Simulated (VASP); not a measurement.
O vacancy on the fourfold-coordinated oxygen site in a 90-atom supercell of La2O3 (space group P-3m1). Level of theory: PBE GGA, VASP's PBE PAW potentials (set 64) (plane waves; VASP). Settings: PREC = Normal, LREAL = Auto, EDIFF = 1E-5, 400 eV cut-off, 1×1×1 Γ-centred mesh, Gaussian smearing of 0.050 eV, potentials La O.

The supercell is sampled at Γ alone, which is coarse: total energies, pressure and levels can be off, energies of defects by several tenths of an eV.

The cell is small, and no image-charge or alignment corrections are applied, so charged states are rough. Cells without a magnetic element ran without spin where the electron count is even or the host is a metal, so triplet states are missed.

| charge q | E(defect, q) − E(host) (eV) |
|---|---|
| +2 | -6.483 |
| +1 | 2.262 |
| 0 | 11.462 |

In the host supercell the valence-band maximum lies at 5.787 eV and the gap is 3.92 eV.

With the elements' solids or diatomic molecules as reservoirs (μ(O) = -4.944 eV), the formation energy of the neutral defect is E_f = 11.462 + (-4.944) = 6.52 eV. (PBE overbinds O₂, which shifts this value.)

### Question
Which of these charge states are stable as the Fermi level moves from the valence to the conduction band, and where are the transition levels above the valence-band maximum?

### Answer
With E_f(q) = E(q) − E(host) + q(E_VBM + E_F) + const, the lowest state runs +2 → +1 → 0, with ε(+2/+1) = 2.96 eV, ε(+1/0) = 3.41 eV. Negative states are not part of this set.

Runs of the series that failed, ran out of time, didn't relax or are held back are left out.

The +1 state ran spin-polarised with one unpaired electron, the neutral and +2 states without spin.
